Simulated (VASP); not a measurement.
VASP runs on ZnSnO$_{3}$ (space group R3c) share one base input (PBEsol GGA, plane waves, VASP's PBE PAW potentials (set 64)) and change the settings named in each case.

**POSCAR**
```
ZnSnO3
9.6612460
  0.2821316215   0.1628888241   0.5000000000
 -0.2821316215   0.1628888241   0.5000000000
  0.0000000000  -0.3257776481   0.5000000000
Zn Sn O
2 2 6
Cart
 -0.0000000000   0.0000000000   0.4261050000
 -0.0000000000   0.0000000000   1.1761050000
 -0.0000000000   0.0000000000   0.0027600000
  0.0000000000  -0.0000000000   0.7527600000
  0.1918382174  -0.0176929841   0.8563400000
 -0.0805965403   0.1749833193   0.8563400000
 -0.1112416771  -0.1572903352   0.8563400000
 -0.1708899445   0.0055984889   0.6063400000
  0.0902934042   0.1451958400   0.6063400000
  0.0805965403  -0.1507943289   0.6063400000
```

**KPOINTS**
```
kpoints
0
Gamma
 6 6 6
0.5 0.5 0.5
```

**INCAR**
```
ALGO = Normal
EDIFF = 1E-6
ENCUT = 400
GGA = PS
ISIF = 2
ISMEAR = 0
LASPH = .True.
LCHARG = .False.
LMAXMIX = 4
LREAL = .False.
LWAVE = .False.
NELM = 100
PREC = Accurate
SIGMA = 0.01
SYSTEM = ZnSnO3
```

POTCAR, in this order: Zn Sn_d O (PBE.64 set). Program: vasp_std.

Question: The input is changed, and against the base run the energy per atom (σ→0) stays essentially unchanged; the pressure hardly moves; the band gap goes up by 0.10 eV. Name the change that produced these shifts.
(A) KPOINTS 4×4×4 Γ-centred mesh
(B) KPOINTS 5×5×5 Γ-centred mesh shifted by (0.5, 0.5, 0.5)
(C) LDAU = .TRUE., LDAUJ = 0 0 0, LDAUL = 2 -1 -1, LDAUTYPE = 2, LDAUU = 4.0 0 0
(D) KPOINTS 5×5×5 Γ-centred mesh

Answer: B, KPOINTS 5×5×5 Γ-centred mesh shifted by (0.5, 0.5, 0.5)

At this cut-off the stress carries a Pulay error, which pulls relaxed volumes low. Unless said otherwise, spin-orbit coupling is left out, though it shifts the bands of the heavy elements here. Gaps are read on the run's mesh, which can miss a band edge.

The structure comes from a computed database's ZnSnO3 entry; how it stands against other phases isn't given here. The cell was not relaxed at this level.
